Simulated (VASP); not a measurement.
F on one of the two inequivalent O sites in a 96-atom supercell of HfO₂ (space group P2_1/c). The numbers are results of PBE GGA, VASP's PBE PAW potentials (set 64) (plane waves; VASP 6.6.1), not measurements. Numerical set-up: PREC = Normal, LREAL = Auto, EDIFF = 1E-5, 400 eV cut-off, 1×1×1 Γ-centred mesh, Gaussian smearing of 0.050 eV, potentials Hf O F.

The supercell is sampled at Γ alone, which is coarse: total energies, pressure and levels can be off, energies of defects by several tenths of an eV. Unless said otherwise, spin-orbit coupling is left out, though it shifts the bands of the heavy elements here.

The cell is small, and no image-charge or alignment corrections are applied, so charged states are rough. Cells without a magnetic element ran without spin where the electron count is even or the host is a metal, so triplet states are missed.

| charge q | E(defect, q) − E(host) (eV) |
|---|---|
| +1 | -2.729 |
| 0 | 4.485 |

In the host supercell the valence-band maximum lies at 3.293 eV and the gap is 3.96 eV.

Question: With the elements' solids or diatomic molecules as reservoirs (μ(O) = -4.944 eV, μ(F) = -1.808 eV), what is the formation energy of the neutral defect?

Answer: E_f = 4.485 − (-1.808) + (-4.944) = 1.35 eV. (PBE overbinds O₂, which shifts this value.)

Question: Which of these charge states are stable as the Fermi level moves from the valence to the conduction band, and where are the transition levels above the valence-band maximum?

Answer: With E_f(q) = E(q) − E(host) + q(E_VBM + E_F) + const, the lowest state runs +1 → 0, with ε(+1/0) = 3.92 eV. That is almost at the conduction-band edge (gap 3.96 eV), as for a shallow donor, and closer to it than this cell can resolve: +1 is stable over nearly the whole gap, and whether the neutral state is stable inside the gap at all stays open. Negative states are not part of this set.

Runs of the series that failed, ran out of time, didn't relax or are held back are left out.

The neutral defect ran spin-polarised with one unpaired electron, the +1 state without spin.
